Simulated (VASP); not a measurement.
# TiRe3Se (Pm) in VASP: reference runs

How does TiRe3Se come out in PBE? The cell is run as given.

Everything below comes from runs of VASP 6.6.1. Logs are shortened: lines on timing, memory, paths and dates and some standing lists are left out, and cuts for length are marked.

**1. Starting point**

Symmetry: Pm, No. 6, monoclinic system. Conventional cell: a = 4.237 Å, b = 4.207 Å, c = 4.268 Å, α = 90.00°, β = 90.10°, γ = 90.00°. Around Ti (site symmetry m) lie 12 Re at 2.91 to 3.10 Å. Re (site symmetry m) has 2 Se at 2.11 Å as nearest neighbours. Around Re (site symmetry m) lie 2 Se at 2.06 to 2.19 Å. Re (site symmetry m) is surrounded by 1 Se at 1.97 Å. Around Se (site symmetry m) lie 5 Re at 1.97 to 2.19 Å.

The cell was built by a generator and needn't be a form met in nature.

**2. Single point, PBE**

Input file INCAR:

```
SYSTEM = TiRe3Se
ALGO = Normal
EDIFF = 1E-7
ENCUT = 520
GGA = PE
ISIF = 2
ISMEAR = -1
LASPH = .True.
LCHARG = .False.
LREAL = .False.
LWAVE = .False.
NBANDS = 28
NELM = 60
PREC = Accurate
SIGMA = 0.05
```

Input file KPOINTS:

```
k-points
0
Gamma
  6 6 6
  0 0 0
```

Input file POSCAR:

```
TiRe3Se
1.0
    4.2374402600      0.0000000000      0.0000000000
    0.0000000000      4.2073241200      0.0000000000
   -0.0075366000      0.0000000000      4.2680003900
Ti Re Se
1 3 1
Direct
    0.8982999900      0.0000000000      0.8999999800
    0.3930000100      0.0000000000      0.3732999900
    0.8960000300      0.5000000000      0.3820999900
    0.3970000100      0.5000000000      0.8769000200
    0.3802999900      0.5000000000      0.4160000100
```

Potentials or basis: VASP PAW PBE potentials, release 64 (Ti_sv, Re, Se).

Started as:

```sh
cat potpaw_PBE.64/Ti_sv/POTCAR potpaw_PBE.64/Re/POTCAR potpaw_PBE.64/Se/POTCAR > POTCAR
mpirun -np 1 vasp_std > vasp.out
```

OUTCAR:

```text
SYSTEM = TiRe3Se
   EDIFF = 1E-7
   ENCUT = 520
   GGA = PE
   ISIF = 2
   ISMEAR = -1
   LASPH = .True.
   LREAL = .False.
   NELM = 60
   PREC = Accurate

 ion  position               nearest neighbor table
   1  0.898  0.000  0.900-   2 2.91   3 2.94   3 2.94   2 2.95   4 2.98   4 2.98   4 2.99   4 2.99
                             3 3.05   3 3.05   2 3.08   2 3.10
   2  0.393  0.000  0.373-   5 2.11   5 2.11   1 2.91   1 2.95   3 2.98   3 2.98   4 2.99   4 2.99
                             3 2.99   3 2.99   4 3.01   4 3.01   1 3.08   1 3.10
   3  0.896  0.500  0.382-   5 2.06   5 2.19   1 2.94   1 2.94   2 2.98   2 2.98   4 2.99   4 2.99
                             2 2.99   2 2.99   4 3.02   4 3.03   1 3.05   1 3.05
   4  0.397  0.500  0.877-   5 1.97   5 2.30   1 2.98   1 2.98   2 2.99   2 2.99   3 2.99   1 2.99
                             1 2.99   3 2.99   2 3.01   2 3.01   3 3.02   3 3.03
   5  0.380  0.500  0.416-   4 1.97   3 2.06   2 2.11   2 2.11   3 2.19   4 2.30

  LATTYP: Found a simple monoclinic cell.
 ALAT       =     4.2374402600
 B/A-ratio  =     0.9928928461
 C/A-ratio  =     1.0072135021
 COS(beta)  =    -0.0017658359

  Lattice vectors:

 A1 = (   4.2374402600,   0.0000000000,   0.0000000000)
 A2 = (   0.0000000000,   4.2073241200,   0.0000000000)
 A3 = (  -0.0075366000,   0.0000000000,   4.2680003900)

Analysis of symmetry for initial positions (statically):
=====================================================================
 Subroutine PRICEL returns:
 Original cell was already a primitive cell.

 Routine SETGRP: Setting up the symmetry group for a
 simple monoclinic supercell.

 Subroutine GETGRP returns: Found  2 space group operations
 (whereof  2 operations were pure point group operations)
 out of a pool of  4 trial point group operations.

The static configuration has the point symmetry C_1h.

Analysis of symmetry for dynamics (positions and initial velocities):
=====================================================================
 Subroutine PRICEL returns:
 Original cell was already a primitive cell.

 Routine SETGRP: Setting up the symmetry group for a
 simple monoclinic supercell.

 Subroutine GETGRP returns: Found  2 space group operations
 (whereof  2 operations were pure point group operations)
 out of a pool of  4 trial point group operations.

The dynamic configuration has the point symmetry C_1h.

 Subroutine INISYM returns: Found  2 space group operations
 (whereof  2 operations are pure point group operations),
 and found     1 'primitive' translations

----------------------------------------------------------------------------------------

                                     Primitive cell

  volume of cell :      76.0911

  direct lattice vectors                    reciprocal lattice vectors
     4.237440260  0.000000000  0.000000000     0.235991528  0.000000000  0.000416723
     0.000000000  4.207324120  0.000000000     0.000000000  0.237680761  0.000000000
    -0.007536600  0.000000000  4.268000390     0.000000000  0.000000000  0.234301759

  length of vectors
     4.237440260  4.207324120  4.268007044     0.235991896  0.237680761  0.234301759

  position of ions in fractional coordinates (direct lattice)
     0.898299990  0.000000000  0.899999980
     0.393000010  0.000000000  0.373299990
     0.896000030  0.500000000  0.382099990
     0.397000010  0.500000000  0.876900020
     0.380299990  0.500000000  0.416000010

  ion indices of the primitive-cell ions
   primitive index   ion index
                 1           1
                 2           2
                 3           3
                 4           4
                 5           5

----------------------------------------------------------------------------------------

 KPOINTS: k-points

Automatic generation of k-mesh.
 Grid dimensions read from file:
 generate k-points for:    6    6    6

 Generating k-lattice:

  Cartesian coordinates                     Fractional coordinates (reciprocal lattice)
     0.039331921  0.000000000  0.000069454     0.166666667  0.000000000  0.000000000
     0.000000000  0.039613460  0.000000000     0.000000000  0.166666667  0.000000000
     0.000000000  0.000000000  0.039050293     0.000000000  0.000000000  0.166666667

  Length of vectors
     0.039331983  0.039613460  0.039050293

  Shift w.r.t. Gamma in fractional coordinates (k-lattice)
     0.000000000  0.000000000  0.000000000

 Subroutine IBZKPT returns following result:
 ===========================================

 Found     80 irreducible k-points:

 Following reciprocal coordinates:
            Coordinates               Weight
  0.000000  0.000000  0.000000      1.000000
  0.166667  0.000000  0.000000      2.000000
  0.333333  0.000000 -0.000000      2.000000
  0.500000  0.000000  0.000000      1.000000
  0.000000  0.166667  0.000000      2.000000
  0.166667  0.166667  0.000000      4.000000
[... 16 lines left out ...]
  0.000000  0.166667  0.166667      4.000000
  0.166667  0.166667  0.166667      4.000000
 [... further k-points ...]
   k-points           NKPTS =     80   k-points in BZ     NKDIM =     80   number of bands    NBANDS=     28
   number of dos      NEDOS =    301   number of ions     NIONS =      5
   total plane-waves  NPLWV =  32768
   dimension x,y,z NGX =    32 NGY =   32 NGZ =   32
   dimension x,y,z NGXF=    64 NGYF=   64 NGZF=   64
   ions per type =               1   3   1
   NGX,Y,Z   is equivalent  to a cutoff of  12.55, 12.64, 12.46 a.u.
   NGXF,Y,Z  is equivalent  to a cutoff of  25.11, 25.29, 24.93 a.u.
 SYSTEM =  TiRe3Se
   PREC   = accura    normal or accurate (medium, high low for compatibility)
   ISTART =      0    job   : 0-new  1-cont  2-samecut
   ICHARG =      2    charge: 1-file 2-atom 10-const
   ISPIN  =      1    spin polarized calculation?
   LNONCOLLINEAR =      F non collinear calculations
   LSORBIT =      F    spin-orbit coupling
   LASPH  =      T    aspherical Exc in radial PAW
   ENCUT  =  520.0 eV  38.22 Ry    6.18 a.u.   7.88  7.82  7.94*2*pi/ulx,y,z
   NELM   =     60;   NELMIN=  2; NELMDL= -5     # of ELM steps
   EDIFF  = 0.1E-06   stopping-criterion for ELM
   LREAL  =      F    real-space projection
   EDIFFG = 0.1E-05   stopping-criterion for IOM
   NSW    =      0    number of steps for IOM
   IBRION =     -1    ionic relax: 0-MD 1-quasi-New 2-CG
   NFREE  =      0    steps in history (QN), initial steepest desc. (CG)
   ISIF   =      2    stress and relaxation
   ISYM   =      2    0-nonsym 1-usesym 2-fastsym
   POTIM  = 0.5000    time-step for ionic-motion
   TEBEG  =    0.0;   TEEND  =   0.0 temperature during run
   PSTRESS=    0.0 pullay stress
   NELECT =      39.0000    total number of electrons
   NUPDOWN=      -1.0000    fix difference up-down
   EMIN   =  10.00;   EMAX   =-10.00  energy-range for DOS
   EFERMI =   0.00;   METHOD = LEGACY
   ISMEAR =    -1;   SIGMA  =   0.05  broadening in eV -4-tet -1-fermi 0-gaus
   EFERMI_NEDOS =   21; number of points for ismear=-14 and -15
   IALGO  =     38    algorithm
   IMIX   =      4    mixing-type and parameters
     AMIX     =   0.40;   BMIX     =  1.00
     AMIX_MAG =   1.60;   BMIX_MAG =  1.00
  volume/ion in A,a.u.               =      15.22       102.70
  Fermi-wavevector in a.u.,A,eV,Ry     =   1.310142  2.475809 23.354020  1.716472
  Thomas-Fermi vector in A             =   2.440693
   LORBIT       =      0    0 simple, 1 ext, 2 COOP (PROOUT), +10 PAW based schemes
   GGA     = PE    functional components
   LHFCALC =     F    Hartree Fock is set to
   AEXX    =    0.0000 exact exchange contribution
   IVDW    =     0    specifies the selected vdW correction
   LEPSILON=     F    determine dielectric tensor
   LRPA    =     F    only Hartree local field effects (RPA)
 non-spin polarized calculation
  energy-cutoff  :      520.00
  volume of cell :       76.09
 maximum number of plane-waves:      2064
   NGX = 15   NGY = 15   NGZ = 15

 number of electron      39.0000002 magnetization

 Free energy of the ion-electron system (eV)
  ---------------------------------------------------
  ext. energy  EPLUGINS =         0.00000000
  ---------------------------------------------------
  free energy    TOTEN  =       -38.26305359 eV

  energy without entropy =      -38.23883661  energy(sigma->0) =      -38.25094510

 E-fermi :   8.6377     XC(G=0): -12.7459

 val. band max:        8.6347886571   @ k =   0.5000   0.3333   0.0000
 cond. band min:       8.6386582032   @ k =   0.5000   0.3333   0.1667
 fundamental gap:      0.0038695461
 Fermi energy:         8.6376786825

 k-point     1 :       0.0000    0.0000    0.0000
  band No.  band energies     occupation
      1     -48.7360      2.00000
      2     -24.9567      2.00000
      3     -24.9531      2.00000
      4     -24.9472      2.00000
      5     -10.9528      2.00000
      6       1.5616      2.00000
[... 20 lines left out ...]
     27      11.5865      0.00000
     28      11.6074      0.00000

 k-point     2 :       0.1667    0.0000    0.0000
  band No.  band energies     occupation
      1     -48.7359      2.00000
      2     -24.9571      2.00000
      3     -24.9545      2.00000
      4     -24.9485      2.00000
      5     -10.7237      2.00000
      6       1.1030      2.00000
[... 20 lines left out ...]
     27      10.9373      0.00000
     28      11.5955      0.00000

 k-point     3 :       0.3333    0.0000   -0.0000
  band No.  band energies     occupation
      1     -48.7356      2.00000
      2     -24.9582      2.00000
      3     -24.9579      2.00000
      4     -24.9502      2.00000
      5     -10.1942      2.00000
      6      -0.7096      2.00000
[... 616 lines left out ...]
      3     -24.9547      2.00000
      4     -24.9485      2.00000
      5     -10.4942      2.00000
      6       0.6960      2.00000
[... 20 lines left out ...]
     27      11.2693      0.00000
     28      11.3195      0.00000

 k-point    24 :       0.1667    0.1667    0.1667
  band No.  band energies     occupation
      1     -48.7357      2.00000
      2     -24.9597      2.00000
      3     -24.9549      2.00000
      4     -24.9503      2.00000
      5     -10.2583      2.00000
      6       0.3734      2.00000
[... 20 lines left out ...]
     27      11.5922      0.00000
     28      11.6595      0.00000

 [... further k-points ...]

------------------------ aborting loop because EDIFF is reached ----------------------------------------

  FORCE on cell =-STRESS in cart. coord.  units (eV):
  Direction    XX          YY          ZZ          XY          YZ          ZX
  --------------------------------------------------------------------------------------
  -------------------------------------------------------------------------------------
  Total       27.6539037     28.6816971     32.1941101      0.0000000      0.0000000      1.6170546
  in kB      582.2815357    603.9227890    677.8802780      0.0000000      0.0000000     34.0487571
  external PRESSURE =     621.3615342 kB  Pullay stress =       0.0000000 kB

 VOLUME and BASIS-vectors are now :
 -----------------------------------------------------------------------------
  energy-cutoff  :      520.00
  volume of cell :       76.09
      direct lattice vectors                 reciprocal lattice vectors
     4.237440260  0.000000000  0.000000000     0.235991528  0.000000000  0.000416723
     0.000000000  4.207324120  0.000000000     0.000000000  0.237680761  0.000000000
    -0.007536600  0.000000000  4.268000390     0.000000000  0.000000000  0.234301759

 POSITION                                       TOTAL-FORCE (eV/Angst)
 -----------------------------------------------------------------------------------
      3.79971      0.00000      3.84120        -0.043918      0.000000     -0.314411
      1.66250      0.00000      1.59324         0.394648      0.000000     -1.432093
      3.79387      2.10366      1.63080        -4.638768      0.000000     -0.972611
      1.67565      2.10366      3.74261         0.623645      0.000000     12.176333
      1.60836      2.10366      1.77549         3.664394      0.000000     -9.457218
 -----------------------------------------------------------------------------------
    total drift:                                0.000149     -0.000000     -0.000114

  FREE ENERGIE OF THE ION-ELECTRON SYSTEM (eV)
  ---------------------------------------------------
  free  energy   TOTEN  =       -38.2630535932 eV

  energy  without entropy=      -38.2388366072  energy(sigma->0) =      -38.25094510
```

It took 7.2 min on 1 thread of AMD EPYC 7R43 (Zen 3), shared host; peak memory 0.27 GiB.

What came out:

| Property | Result |
| --- | --- |
| Free energy | -38.2631 eV |
| Pressure | 62.1 GPa |
| Largest force | 12.192 eV/Å |
| Band gap on the k mesh | none (metal or under the smearing width) |

Forces on the atoms (eV/Å):
```
Ti  -0.044  0.000 -0.314
Re   0.395  0.000 -1.432
Re  -4.639  0.000 -0.973
Re   0.624  0.000 12.176
Se   3.664  0.000 -9.457
```

Caveat: the pressure on the cell as given is tens of GPa; forces of over 1 eV/Å show positions far from the minimum, so gaps and moduli don't describe the material at rest.
